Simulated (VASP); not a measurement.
# AlNi3 with r2SCAN + rVV10: from relaxation to properties, part 2 of 13

Aim: relax AlNi3, then compute properties on the relaxed cell. The start is a computed cell from the Materials Project.

VASP 6.6.1, plane waves and PAW; the level of theory is named at each step.

Still holding for the runs below: The k-mesh is coarse for a metal.

So far, moment of the cell, from the last line of the log (μB): step 2 (magnetic order: ferromagnetic) 0.855.

## Step 3: Magnetic order: antiferromagnetic within the cell

This step: r2SCAN with rVV10, spin-polarised from a ferrimagnetic start; plane waves and PAW (Al, Ni) (VASP 6.6.1).

Next, a pattern with opposite moments.

Input file INCAR:

```
SYSTEM = AlNi3
PREC = Accurate
ENCUT = 400
EDIFF = 1E-06
NELM = 100
ISMEAR = 1
SIGMA = 0.2
LREAL = .FALSE.
ALGO = Normal
METAGGA = R2SCAN
LUSE_VDW = .TRUE.
IVDW_NL = 2
BPARAM = 11.95
CPARAM = 0.0093
LASPH = .TRUE.
NBANDS = 25
ISPIN = 2
MAGMOM = 0 1 -1 1
LMAXMIX = 4
LORBIT = 11
LWAVE = .FALSE.
LCHARG = .FALSE.
KPAR = 8
ISIF = 2
```

Input file POSCAR:

```
AlNi3
1.0
    3.5230547267      0.0000000000      0.0000000000
    0.0000000000      3.5230547267      0.0000000000
    0.0000000000      0.0000000000      3.5230547267
Al Ni
1 3
Direct
    0.0000000000      0.0000000000      0.0000000000
    0.0000000000      0.5000000000      0.5000000000
    0.5000000000      0.0000000000      0.5000000000
    0.5000000000      0.5000000000      0.0000000000
```

Input file KPOINTS:

```
Automatic mesh
0
Gamma
6 6 6
0 0 0
```

PAW data sets: Al and Ni (PBE family, release 64).

Command:

```bash
mpirun -np 8 vasp_std
```

The log of the run:

```text
[banner, memory and clock lines left out]
running    8 mpi-ranks, on    1 nodes
 distrk:  each k-point on    1 cores,    8 groups
 distr:  one band on    1 cores,    1 groups

 POSCAR found type information on POSCAR AlNi
 POSCAR found :  2 types and       4 ions
 [... a notice as in an earlier step ...]

 [... a notice as in an earlier step ...]

 [... a notice as in an earlier step ...]

 LDA part: xc-table for (None), standard interpolation
 POSCAR, INCAR and KPOINTS ok, starting setup
 FFT: planning ... GRIDC
 FFT: planning ... GRID_SOFT
 FFT: planning ... GRID
 WAVECAR not read
 entering main loop
       N       E                     dE             d eps       ncg     rms          rms(c)
Total rVV10 correction in eV:      0.8507140    38.8319069
Total rVV10 correction in eV:      0.8507140    38.8319069
Total rVV10 correction in eV:      0.8507140    38.8319069
Total rVV10 correction in eV:      0.8507140    38.8319069
Total rVV10 correction in eV:      0.8507140    38.8319069
Total rVV10 correction in eV:      0.8507140    38.8319069
Total rVV10 correction in eV:      0.8507140    38.8319069
Total rVV10 correction in eV:      0.8507140    38.8319069
DAV:   1     0.147258904892E+03    0.14726E+03   -0.12454E+04  4104   0.146E+03
DAV:   2    -0.426354770865E+02   -0.18989E+03   -0.17771E+03  4005   0.292E+02
DAV:   3    -0.513284053043E+02   -0.86929E+01   -0.83466E+01  4694   0.851E+01
DAV:   4    -0.514624720489E+02   -0.13407E+00   -0.13397E+00  4742   0.955E+00
DAV:   5    -0.514675746384E+02   -0.51026E-02   -0.51024E-02  5037   0.169E+00    0.213E+01
Total rVV10 correction in eV:      0.7748386    38.8319127
Total rVV10 correction in eV:      0.7748386    38.8319127
Total rVV10 correction in eV:      0.7748386    38.8319127
Total rVV10 correction in eV:      0.7748386    38.8319127
Total rVV10 correction in eV:      0.7748386    38.8319127
Total rVV10 correction in eV:      0.7748386    38.8319127
Total rVV10 correction in eV:      0.7748386    38.8319127
Total rVV10 correction in eV:      0.7748386    38.8319127
DAV:   6    -0.488080965493E+02    0.26595E+01   -0.48754E+01  4400   0.127E+02    0.225E+01
Total rVV10 correction in eV:      0.8089965    38.8319134
Total rVV10 correction in eV:      0.8089965    38.8319134
Total rVV10 correction in eV:      0.8089965    38.8319134
Total rVV10 correction in eV:      0.8089965    38.8319134
Total rVV10 correction in eV:      0.8089965    38.8319134
Total rVV10 correction in eV:      0.8089965    38.8319134
Total rVV10 correction in eV:      0.8089965    38.8319134
Total rVV10 correction in eV:      0.8089965    38.8319134
DAV:   7    -0.433850051696E+02    0.54231E+01   -0.13692E+01  4705   0.641E+01    0.321E+00
Total rVV10 correction in eV:      0.8057925    38.8319131
Total rVV10 correction in eV:      0.8057925    38.8319131
Total rVV10 correction in eV:      0.8057925    38.8319131
Total rVV10 correction in eV:      0.8057925    38.8319131
Total rVV10 correction in eV:      0.8057925    38.8319131
Total rVV10 correction in eV:      0.8057925    38.8319131
Total rVV10 correction in eV:      0.8057925    38.8319131
Total rVV10 correction in eV:      0.8057925    38.8319131
DAV:   8    -0.435316388107E+02   -0.14663E+00   -0.52528E-01  5313   0.121E+01    0.301E+00
Total rVV10 correction in eV:      0.8047560    38.8319131
Total rVV10 correction in eV:      0.8047560    38.8319131
Total rVV10 correction in eV:      0.8047560    38.8319131
Total rVV10 correction in eV:      0.8047560    38.8319131
Total rVV10 correction in eV:      0.8047560    38.8319131
Total rVV10 correction in eV:      0.8047560    38.8319131
Total rVV10 correction in eV:      0.8047560    38.8319131
Total rVV10 correction in eV:      0.8047560    38.8319131
DAV:   9    -0.435124310377E+02    0.19208E-01   -0.12203E-01  4919   0.128E+01    0.208E+00
Total rVV10 correction in eV:      0.8007254    38.8319131
Total rVV10 correction in eV:      0.8007254    38.8319131
Total rVV10 correction in eV:      0.8007254    38.8319131
Total rVV10 correction in eV:      0.8007254    38.8319131
Total rVV10 correction in eV:      0.8007254    38.8319131
Total rVV10 correction in eV:      0.8007254    38.8319131
Total rVV10 correction in eV:      0.8007254    38.8319131
Total rVV10 correction in eV:      0.8007254    38.8319131
DAV:  10    -0.435034845856E+02    0.89465E-02   -0.52250E-02  4954   0.522E+00    0.902E-01
Total rVV10 correction in eV:      0.7993417    38.8319131
Total rVV10 correction in eV:      0.7993417    38.8319131
Total rVV10 correction in eV:      0.7993417    38.8319131
Total rVV10 correction in eV:      0.7993417    38.8319131
Total rVV10 correction in eV:      0.7993417    38.8319131
Total rVV10 correction in eV:      0.7993417    38.8319131
Total rVV10 correction in eV:      0.7993417    38.8319131
Total rVV10 correction in eV:      0.7993417    38.8319131
DAV:  11    -0.435034684858E+02    0.16100E-04   -0.12968E-02  4756   0.142E+00    0.384E-01
Total rVV10 correction in eV:      0.7987217    38.8319132
Total rVV10 correction in eV:      0.7987217    38.8319132
Total rVV10 correction in eV:      0.7987217    38.8319132
Total rVV10 correction in eV:      0.7987217    38.8319132
Total rVV10 correction in eV:      0.7987217    38.8319132
Total rVV10 correction in eV:      0.7987217    38.8319132
Total rVV10 correction in eV:      0.7987217    38.8319132
Total rVV10 correction in eV:      0.7987217    38.8319132
DAV:  12    -0.435039398730E+02   -0.47139E-03   -0.20890E-03  5024   0.909E-01    0.169E-01
Total rVV10 correction in eV:      0.7985144    38.8319132
Total rVV10 correction in eV:      0.7985144    38.8319132
Total rVV10 correction in eV:      0.7985144    38.8319132
Total rVV10 correction in eV:      0.7985144    38.8319132
Total rVV10 correction in eV:      0.7985144    38.8319132
Total rVV10 correction in eV:      0.7985144    38.8319132
Total rVV10 correction in eV:      0.7985144    38.8319132
Total rVV10 correction in eV:      0.7985144    38.8319132
DAV:  13    -0.435040698290E+02   -0.12996E-03   -0.45337E-04  5342   0.353E-01    0.715E-02
Total rVV10 correction in eV:      0.7985659    38.8319132
Total rVV10 correction in eV:      0.7985659    38.8319132
Total rVV10 correction in eV:      0.7985659    38.8319132
Total rVV10 correction in eV:      0.7985659    38.8319132
Total rVV10 correction in eV:      0.7985659    38.8319132
Total rVV10 correction in eV:      0.7985659    38.8319132
Total rVV10 correction in eV:      0.7985659    38.8319132
Total rVV10 correction in eV:      0.7985659    38.8319132
DAV:  14    -0.435040711523E+02   -0.13233E-05   -0.89225E-05  4397   0.139E-01    0.280E-02
Total rVV10 correction in eV:      0.7986268    38.8319132
Total rVV10 correction in eV:      0.7986268    38.8319132
Total rVV10 correction in eV:      0.7986268    38.8319132
Total rVV10 correction in eV:      0.7986268    38.8319132
Total rVV10 correction in eV:      0.7986268    38.8319132
Total rVV10 correction in eV:      0.7986268    38.8319132
Total rVV10 correction in eV:      0.7986268    38.8319132
Total rVV10 correction in eV:      0.7986268    38.8319132
DAV:  15    -0.435040716491E+02   -0.49689E-06   -0.18066E-05  5029   0.767E-02    0.795E-03
Total rVV10 correction in eV:      0.7986172    38.8319132
Total rVV10 correction in eV:      0.7986172    38.8319132
Total rVV10 correction in eV:      0.7986172    38.8319132
Total rVV10 correction in eV:      0.7986172    38.8319132
Total rVV10 correction in eV:      0.7986172    38.8319132
Total rVV10 correction in eV:      0.7986172    38.8319132
Total rVV10 correction in eV:      0.7986172    38.8319132
Total rVV10 correction in eV:      0.7986172    38.8319132
DAV:  16    -0.435040715434E+02    0.10575E-06   -0.30322E-06  3501   0.227E-02
Total rVV10 correction in eV:      0.7986311    38.8319132
Total rVV10 correction in eV:      0.7986311    38.8319132
Total rVV10 correction in eV:      0.7986311    38.8319132
Total rVV10 correction in eV:      0.7986311    38.8319132
Total rVV10 correction in eV:      0.7986311    38.8319132
Total rVV10 correction in eV:      0.7986311    38.8319132
Total rVV10 correction in eV:      0.7986311    38.8319132
Total rVV10 correction in eV:      0.7986311    38.8319132
Total rVV10 correction in eV:      0.7986219    38.8319132
Total rVV10 correction in eV:      0.7986219    38.8319132
Total rVV10 correction in eV:      0.7986219    38.8319132
Total rVV10 correction in eV:      0.7986219    38.8319132
Total rVV10 correction in eV:      0.7986219    38.8319132
Total rVV10 correction in eV:      0.7986219    38.8319132
Total rVV10 correction in eV:      0.7986219    38.8319132
Total rVV10 correction in eV:      0.7986219    38.8319132
   1 F= -.43504072E+02 E0= -.43506583E+02  d E =0.753296E-02  mag=     0.8550
```

Run time: 63 s. Hardware: 8 MPI ranks of Intel Xeon Platinum 8259CL at 2.50GHz (Skylake/Cascade Lake), shared host; peak memory 2 GiB; 8.3 min of CPU time.

From OUTCAR (step 3):

```text
The static configuration has the point symmetry O_h .

 Found     40 irreducible k-points:

   k-points           NKPTS =     40   k-points in BZ     NKDIM =     40   number of bands    NBANDS=     25

   NELECT =      33.0000    total number of electrons

 E-fermi :   9.8044

 spin component 1
 k-point     1 :       0.0000    0.0000    0.0000
  band No.  band energies     occupation
    ...
     12       8.9656      1.00000
     13       9.3025      1.00111
     14       9.4095      1.00868
     15       9.4095      1.00868
     16       9.4095      1.00868
     17      10.6945     -0.00000
     18      10.6945     -0.00000
     19      10.6945     -0.00000
     20      16.6300      0.00000
     21      16.6300      0.00000
    ...

 k-point     2 :       0.1667    0.0000    0.0000
  band No.  band energies     occupation
    ...
     13       8.8986      1.00000
     14       8.9664      1.00000
     15       9.1777      1.00004
     16       9.4100      1.00874
     17       9.5197      1.03088
     18      11.6603     -0.00000
     19      11.6603     -0.00000
     20      16.5901      0.00000
     21      17.3306      0.00000
     22      19.1604      0.00000
    ...

 k-point     3 :       0.0000    0.1667    0.0000
  band No.  band energies     occupation
    ...
     13       8.8986      1.00000
     14       8.9663      1.00000
     15       9.1776      1.00004
     16       9.4099      1.00874
     17       9.5197      1.03089
     18      11.6603     -0.00000
     19      11.6603     -0.00000
     20      16.5901      0.00000
     21      17.3306      0.00000
     22      19.1604      0.00000
    ...

 k-point     4 :       0.3333    0.0000    0.0000
  band No.  band energies     occupation
    ...
     13       8.4250      1.00000
     14       8.6212      1.00000
     15       8.7693      1.00000
     16       9.0267      1.00000
     17       9.4104      1.00880
     18      13.4383     -0.00000
     19      13.4384     -0.00000
     20      16.4896      0.00000
     21      17.8388      0.00000
     22      18.2214      0.00000
    ...

  Total       -0.3610140     -0.3608257     -0.3610140      0.0000000      0.0000000      0.0000000
  in kB      -13.2274585    -13.2205619    -13.2274585      0.0000000      0.0000000      0.0000000
  external PRESSURE =     -13.2251596 kB  Pullay stress =       0.0000000 kB

  FREE ENERGIE OF THE ION-ELECTRON SYSTEM (eV)
  ---------------------------------------------------
  free  energy   TOTEN  =       -43.5040715434 eV

  energy  without entropy=      -43.5116045048  energy(sigma->0) =      -43.50658253

[... 9 parts as in an earlier step ...]

[... 10 further parts left out ...]
```

Numbers from this step:

| Item | Value |
| --- | --- |
| SCF cycles | 16 |
| bands | 25 |
| irreducible k-points | 40 |
| symmetry operations | 16 |
| pressure | -1.323 GPa |

The energy lies +0.0 meV an atom from the first pattern. The run ends ferromagnetic, not as it was started, with a largest moment of 0.32 μB, and the mesh shows no gap.

(Part 2 of 13 ends here.)

[Lines on the potential files, build, host, timing and source positions are cut from VASP's logs without a mark.]

[Logs are printed without paths, hosts, clocks, repeated set-up lines and the standing remarks that a program may print on its own settings, such as how far it seeks lower states.]

[Hosts, paths, dates, database ids (printed as entryN), source tags and the programs' standing remarks are cut or masked in the printed files.]

[A measured line is paired with the nearest computed mode of its activity, which favours agreement.]

[In band tables of VASP the shares of atoms and orbitals are scaled to a sum of 1 inside the atoms' spheres.]
